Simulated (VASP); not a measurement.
# BeTe in VASP: a series of runs

The runs below take BeTe through single point, with PBE.

All numbers are computed with VASP 6.6.1; they aren't measurements. Logs are shortened: lines on timing, memory, paths and dates and some standing lists are left out, and cuts for length are marked.

### 1 The cell of the first run

The typed cell holds 6 atoms: a = 4.002 Å, b = 4.002 Å, c = 9.804 Å, α = 90.00°, β = 90.00°, γ = 120.00°.

### 2 Single point, PBE

The input, INCAR:

```
SYSTEM = BeTe
PREC = Accurate ; ENCUT = 520
EDIFF = 1E-6 ; ISMEAR = 0
SIGMA = 0.01 ; LREAL = .False.
LASPH = .True. ; NELM = 100
ALGO = Normal ; ISIF = 2
LWAVE = .False. ; LCHARG = .False.
GGA = PE ; NBANDS = 21
```

The input, KPOINTS:

```
Automatic mesh
0
Gamma
  8 8 4
  0 0 0
```

The input, POSCAR:

```
BeTe
1.0
    4.0020000000      0.0000000000      0.0000000000
   -2.0010000000      3.4658336659      0.0000000000
    0.0000000000      0.0000000000      9.8037923050
Be Te
3 3
Direct
    0.0000000000      0.0000000000      0.0000000000
    0.3333333333      0.6666666667      0.3333333333
    0.6666666667      0.3333333333      0.6666666667
    0.0000000000      0.0000000000      0.2500000000
    0.3333333333      0.6666666667      0.5833333333
    0.6666666667      0.3333333333      0.9166666667
```

Potentials or basis: VASP PAW PBE potentials, release 64 (Be, Te).

Launch:

```bash
$ cat potpaw_PBE.64/Be/POTCAR potpaw_PBE.64/Te/POTCAR > POTCAR
$ mpirun -np 1 vasp_std > vasp.out
```

OUTCAR:

```text
SYSTEM = BeTe
   PREC = Accurate
   ENCUT = 520
   EDIFF = 1E-6
   ISMEAR = 0
   LREAL = .False.
   LASPH = .True.
   NELM = 100
   ISIF = 2
   GGA = PE

 ion  position               nearest neighbor table
   1  0.000  0.000  0.000-   6 2.45   6 2.45   6 2.45   4 2.45
   2  0.333  0.667  0.333-   4 2.45   4 2.45   4 2.45   5 2.45
   3  0.667  0.333  0.667-   5 2.45   5 2.45   5 2.45   6 2.45
   4  0.000  0.000  0.250-   2 2.45   2 2.45   2 2.45   1 2.45
   5  0.333  0.667  0.583-   3 2.45   3 2.45   3 2.45   2 2.45
   6  0.667  0.333  0.917-   1 2.45   1 2.45   1 2.45   3 2.45

  LATTYP: Found a hexagonal cell.
 ALAT       =     4.0020000000
 C/A-ratio  =     2.4497232146

  Lattice vectors:

 A1 = (   4.0020000000,   0.0000000000,   0.0000000000)
 A2 = (  -2.0010000000,   3.4658336659,   0.0000000000)
 A3 = (   0.0000000000,   0.0000000000,   9.8037923050)

Analysis of symmetry for initial positions (statically):
=====================================================================
 Subroutine PRICEL returns following result:

  LATTYP: Found a trigonal (rhomboedric) cell.
 ALAT       =     4.0022543027
 COS(alpha) =     0.5000635379

  Lattice vectors:

 A1 = (   2.0009999998,  -1.1552778885,   3.2679307680)
 A2 = (  -0.0000000002,   2.3105557774,   3.2679307680)
 A3 = (  -2.0009999996,  -1.1552778889,   3.2679307690)

   3 primitive cells build up your supercell.

 Routine SETGRP: Setting up the symmetry group for a
 hexagonal supercell.

 Subroutine GETGRP returns: Found  6 space group operations
 (whereof  6 operations were pure point group operations)
 out of a pool of 24 trial point group operations.

The static configuration has the point symmetry C_3v.

Analysis of symmetry for dynamics (positions and initial velocities):
=====================================================================
 Subroutine PRICEL returns following result:

  LATTYP: Found a trigonal (rhomboedric) cell.
 ALAT       =     4.0022543027
 COS(alpha) =     0.5000635379

  Lattice vectors:

 A1 = (   2.0009999998,  -1.1552778885,   3.2679307680)
 A2 = (  -0.0000000002,   2.3105557774,   3.2679307680)
 A3 = (  -2.0009999996,  -1.1552778889,   3.2679307690)

   3 primitive cells build up your supercell.

 Routine SETGRP: Setting up the symmetry group for a
 hexagonal supercell.

 Subroutine GETGRP returns: Found  6 space group operations
 (whereof  6 operations were pure point group operations)
 out of a pool of 24 trial point group operations.

The dynamic configuration has the point symmetry C_3v.

 Subroutine INISYM returns: Found  6 space group operations
 (whereof  6 operations are pure point group operations),
 and found     3 'primitive' translations

----------------------------------------------------------------------------------------

                                     Primitive cell

  volume of cell :      45.3271

  direct lattice vectors                    reciprocal lattice vectors
     2.001000000 -1.155277889  3.267930768     0.249875063 -0.144265435  0.102001345
    -0.000000000  2.310555777  3.267930768     0.000000000  0.288530869  0.102001345
    -2.001000000 -1.155277889  3.267930769    -0.249875062 -0.144265435  0.102001345

  length of vectors
     4.002254303  4.002254303  4.002254303     0.306029961  0.306029961  0.306029961

  position of ions in fractional coordinates (direct lattice)
     0.000000000  0.000000000  0.000000000
     0.250000000  0.250000000  0.250000000

  ion indices of the primitive-cell ions
   primitive index   ion index
                 1           1
                 2           4

----------------------------------------------------------------------------------------

 KPOINTS: Automatic mesh

Automatic generation of k-mesh.
 Grid dimensions read from file:
 generate k-points for:    8    8    4

 Generating k-lattice:

  Cartesian coordinates                     Fractional coordinates (reciprocal lattice)
     0.031234383  0.018033179  0.000000000     0.125000000  0.000000000  0.000000000
     0.000000000  0.036066359  0.000000000     0.000000000  0.125000000  0.000000000
     0.000000000  0.000000000  0.025500336     0.000000000  0.000000000  0.250000000

  Length of vectors
     0.036066359  0.036066359  0.025500336

  Shift w.r.t. Gamma in fractional coordinates (k-lattice)
     0.000000000  0.000000000  0.000000000

 Subroutine IBZKPT returns following result:
 ===========================================

 Found     35 irreducible k-points:

 Following reciprocal coordinates:
            Coordinates               Weight
  0.000000  0.000000  0.000000      1.000000
  0.125000 -0.000000  0.000000      6.000000
  0.250000 -0.000000  0.000000      6.000000
  0.375000 -0.000000  0.000000      6.000000
  0.500000 -0.000000  0.000000      3.000000
  0.125000  0.125000  0.000000      6.000000
[... 16 lines left out ...]
 -0.125000  0.500000  0.250000     12.000000
  0.250000  0.250000  0.250000     12.000000
 [... further k-points ...]
   k-points           NKPTS =     35   k-points in BZ     NKDIM =     35   number of bands    NBANDS=     21
   number of dos      NEDOS =    301   number of ions     NIONS =      6
   total plane-waves  NPLWV =  72000
   dimension x,y,z NGX =    30 NGY =   30 NGZ =   80
   dimension x,y,z NGXF=    60 NGYF=   60 NGZF=  160
   ions per type =               3   3
   NGX,Y,Z   is equivalent  to a cutoff of  12.46, 12.46, 13.57 a.u.
   NGXF,Y,Z  is equivalent  to a cutoff of  24.92, 24.92, 27.13 a.u.
 SYSTEM =  BeTe
   PREC   = accura    normal or accurate (medium, high low for compatibility)
   ISTART =      0    job   : 0-new  1-cont  2-samecut
   ICHARG =      2    charge: 1-file 2-atom 10-const
   ISPIN  =      1    spin polarized calculation?
   LNONCOLLINEAR =      F non collinear calculations
   LSORBIT =      F    spin-orbit coupling
   LASPH  =      T    aspherical Exc in radial PAW
   ENCUT  =  520.0 eV  38.22 Ry    6.18 a.u.   7.44  7.44 18.23*2*pi/ulx,y,z
   NELM   =    100;   NELMIN=  2; NELMDL= -5     # of ELM steps
   EDIFF  = 0.1E-05   stopping-criterion for ELM
   LREAL  =      F    real-space projection
   EDIFFG = 0.1E-04   stopping-criterion for IOM
   NSW    =      0    number of steps for IOM
   IBRION =     -1    ionic relax: 0-MD 1-quasi-New 2-CG
   NFREE  =      0    steps in history (QN), initial steepest desc. (CG)
   ISIF   =      2    stress and relaxation
   ISYM   =      2    0-nonsym 1-usesym 2-fastsym
   POTIM  = 0.5000    time-step for ionic-motion
   TEBEG  =    0.0;   TEEND  =   0.0 temperature during run
   PSTRESS=    0.0 pullay stress
   NELECT =      24.0000    total number of electrons
   NUPDOWN=      -1.0000    fix difference up-down
   EMIN   =  10.00;   EMAX   =-10.00  energy-range for DOS
   EFERMI =   0.00;   METHOD = LEGACY
   ISMEAR =     0;   SIGMA  =   0.01  broadening in eV -4-tet -1-fermi 0-gaus
   EFERMI_NEDOS =   21; number of points for ismear=-14 and -15
   IALGO  =     38    algorithm
   IMIX   =      4    mixing-type and parameters
     AMIX     =   0.40;   BMIX     =  1.00
     AMIX_MAG =   1.60;   BMIX_MAG =  1.00
  volume/ion in A,a.u.               =      22.66       152.94
  Fermi-wavevector in a.u.,A,eV,Ry     =   0.918302  1.735339 11.473506  0.843279
  Thomas-Fermi vector in A             =   2.043369
   LORBIT       =      0    0 simple, 1 ext, 2 COOP (PROOUT), +10 PAW based schemes
   GGA     = PE    functional components
   LHFCALC =     F    Hartree Fock is set to
   AEXX    =    0.0000 exact exchange contribution
   IVDW    =     0    specifies the selected vdW correction
   LEPSILON=     F    determine dielectric tensor
   LRPA    =     F    only Hartree local field effects (RPA)
 non-spin polarized calculation
 Gauss-broadening in eV      SIGMA  =   0.01
  energy-cutoff  :      520.00
  volume of cell :      135.98
 maximum number of plane-waves:      3715
 NGX is ok and might be reduce to    30
   NGX = 15   NGY = 15   NGZ = 37

 number of electron      24.0000001 magnetization

 Free energy of the ion-electron system (eV)
  ---------------------------------------------------
  ext. energy  EPLUGINS =         0.00000000
  ---------------------------------------------------
  free energy    TOTEN  =       -22.87400968 eV

  energy without entropy =      -22.87400968  energy(sigma->0) =      -22.87400968

 E-fermi :   5.0174     XC(G=0):  -8.9975

 val. band max:        4.9315763780   @ k =   0.0000   0.0000   0.0000
 cond. band min:       6.9411831659   @ k =   0.5000  -0.0000   0.0000
 fundamental gap:      2.0096067879
 Fermi energy:         5.0173837594

 k-point     1 :       0.0000    0.0000    0.0000
  band No.  band energies     occupation
      1      -7.2688      2.00000
      2      -6.3857      2.00000
      3      -6.3857      2.00000
      4       0.5483      2.00000
      5       0.5483      2.00000
      6       4.0328      2.00000
[... 13 lines left out ...]
     20       9.5470      0.00000
     21       9.5470      0.00000

 k-point     2 :       0.1250   -0.0000    0.0000
  band No.  band energies     occupation
      1      -7.1400      2.00000
      2      -6.2839      2.00000
      3      -6.2802      2.00000
      4       0.6232      2.00000
      5       0.6316      2.00000
      6       2.9884      2.00000
[... 13 lines left out ...]
     20       9.7844      0.00000
     21       9.8355      0.00000

 k-point     3 :       0.2500   -0.0000    0.0000
  band No.  band energies     occupation
      1      -6.7784      2.00000
      2      -6.0294      2.00000
      3      -5.9947      2.00000
      4       0.6413      2.00000
      5       0.6582      2.00000
      6       1.8259      2.00000
[... 13 lines left out ...]
     20      11.0588      0.00000
     21      11.1486      0.00000
[... 457 lines left out ...]
 k-point    23 :      -0.1250    0.5000    0.2500
  band No.  band energies     occupation
      1      -5.9957      2.00000
      2      -5.6373      2.00000
      3      -5.5990      2.00000
      4      -0.0980      2.00000
      5       0.1747      2.00000
      6       0.2327      2.00000
[... 13 lines left out ...]
     20      11.1414      0.00000
     21      12.5698      0.00000

 k-point    24 :       0.2500    0.2500    0.2500
  band No.  band energies     occupation
      1      -5.9939      2.00000
      2      -5.7548      2.00000
      3      -5.4942      2.00000
      4       0.1617      2.00000
      5       0.3320      2.00000
      6       0.4960      2.00000
[... 13 lines left out ...]
     20      10.9687      0.00000
     21      11.3979      0.00000

 [... further k-points ...]

------------------------ aborting loop because EDIFF is reached ----------------------------------------

  FORCE on cell =-STRESS in cart. coord.  units (eV):
  Direction    XX          YY          ZZ          XY          YZ          ZX
  --------------------------------------------------------------------------------------
  -------------------------------------------------------------------------------------
  Total        0.2215251      0.2215251      0.2037773      0.0000000      0.0000000      0.0000000
  in kB        2.6100847      2.6100847      2.4009741      0.0000000      0.0000000      0.0000000
  external PRESSURE =       2.5403812 kB  Pullay stress =       0.0000000 kB

 VOLUME and BASIS-vectors are now :
 -----------------------------------------------------------------------------
  energy-cutoff  :      520.00
  volume of cell :      135.98
      direct lattice vectors                 reciprocal lattice vectors
     4.002000000  0.000000000  0.000000000     0.249875062  0.144265435  0.000000000
    -2.001000000  3.465833666  0.000000000     0.000000000  0.288530869  0.000000000
     0.000000000  0.000000000  9.803792305     0.000000000  0.000000000  0.102001345

 POSITION                                       TOTAL-FORCE (eV/Angst)
 -----------------------------------------------------------------------------------
      0.00000      0.00000      0.00000         0.000000      0.000000      0.000081
     -0.00000      2.31056      3.26793         0.000000      0.000000      0.000081
      2.00100      1.15528      6.53586         0.000000      0.000000      0.000081
      0.00000      0.00000      2.45095        -0.000000      0.000000     -0.000081
     -0.00000      2.31056      5.71888         0.000000     -0.000000     -0.000081
      2.00100      1.15528      8.98681        -0.000000     -0.000000     -0.000081
 -----------------------------------------------------------------------------------
    total drift:                               -0.000000      0.000000     -0.000003

  FREE ENERGIE OF THE ION-ELECTRON SYSTEM (eV)
  ---------------------------------------------------
  free  energy   TOTEN  =       -22.8740096844 eV

  energy  without entropy=      -22.8740096844  energy(sigma->0) =      -22.87400968
```

Wall time 91 s (1 thread of AMD EPYC 7R43 (Zen 3), shared host); peak memory 0.25 GiB.

What came out:

* Free energy: -22.8740 eV
* Pressure: 0.3 GPa
* Band gap on the k mesh: 2.01 eV

Levels at points of the mesh, in eV from the valence-band top:
| k point | band 9 | band 10 | band 11 | band 12 | band 13 | band 14 | band 15 | band 16 |
| --- | --- | --- | --- | --- | --- | --- | --- | --- |
| (0.00, 0.00, 0.00) | -0.90 | 0.00 | 0.00 | 0.00 | 3.15 | 3.15 | 3.62 | 3.62 |
| (0.50, 0.00, 0.00) | -2.25 | -2.25 | -1.59 | -1.59 | 2.01 | 2.69 | 3.41 | 3.41 |
| (0.00, 0.00, 0.50) | -0.37 | -0.37 | -0.37 | -0.37 | 3.04 | 3.44 | 3.44 | 4.15 |
| (0.50, 0.00, 0.50) | -2.30 | -2.30 | -1.11 | -1.11 | 2.57 | 2.57 | 3.04 | 4.04 |

Caveat: spin-orbit coupling is left out, which moves the levels of the heavy elements.

### 3 Single point, PBE

The input, INCAR:

```
SYSTEM = BeTe
PREC = Accurate
ENCUT = 520
EDIFF = 1E-6
ISMEAR = 0
SIGMA = 0.01
LREAL = .False.
LASPH = .True.
NELM = 100
ALGO = Normal
ISIF = 2
LWAVE = .False.
LCHARG = .True.
GGA = PE
LELF = .True.
LVHAR = .True.
NBANDS = 21
```

The input, KPOINTS:

```
regular mesh
0
Gamma
  8 8 4
  0 0 0
```

The input, POSCAR:

```
BeTe
1.0
    4.0020000000      0.0000000000      0.0000000000
   -2.0010000000      3.4658336659      0.0000000000
    0.0000000000      0.0000000000      9.8120942353
Be Te
3 3
Direct
    0.0000000000      0.0000000000      0.0000409290
    0.3333333333      0.6666666667      0.3333742624
    0.6666666667      0.3333333333      0.6667075957
    0.0000000000      0.0000000000      0.2499590710
    0.3333333333      0.6666666667      0.5832924043
    0.6666666667      0.3333333333      0.9166257376
```

Potentials or basis: VASP PAW PBE potentials, release 64 (Be, Te).

Launch:

```bash
$ cat potpaw_PBE.64/Be/POTCAR potpaw_PBE.64/Te/POTCAR > POTCAR
$ mpirun -np 1 vasp_std > vasp.out
```

Run time: 95 s. Hardware: 1 thread of AMD EPYC 7R43 (Zen 3), shared host; peak memory 0.24 GiB.

It converged, with:

```yaml
Free_energy: -22.8741 eV
Pressure: 0.2 GPa
Band_gap_on_the_k_mesh: 2.01 eV
```

Stress tensor (GPa, compression positive):
```
0.24 0.00 0.00
0.00 0.24 0.00
0.00 0.00 0.14
```

Levels at points of the mesh, in eV from the valence-band top:
| k point | band 10 | band 11 | band 12 | band 13 | band 14 | band 15 |
| --- | --- | --- | --- | --- | --- | --- |
| (0.00, 0.00, 0.00) | -0.01 | 0.00 | 0.00 | 3.15 | 3.15 | 3.61 |
| (0.50, 0.00, 0.00) | -2.25 | -1.59 | -1.59 | 2.01 | 2.68 | 3.41 |
| (0.00, 0.00, 0.50) | -0.37 | -0.37 | -0.37 | 3.04 | 3.44 | 3.44 |
| (0.50, 0.00, 0.50) | -2.30 | -1.11 | -1.11 | 2.57 | 2.57 | 3.03 |

Caveat: spin-orbit coupling is left out, which moves the levels of the heavy elements.
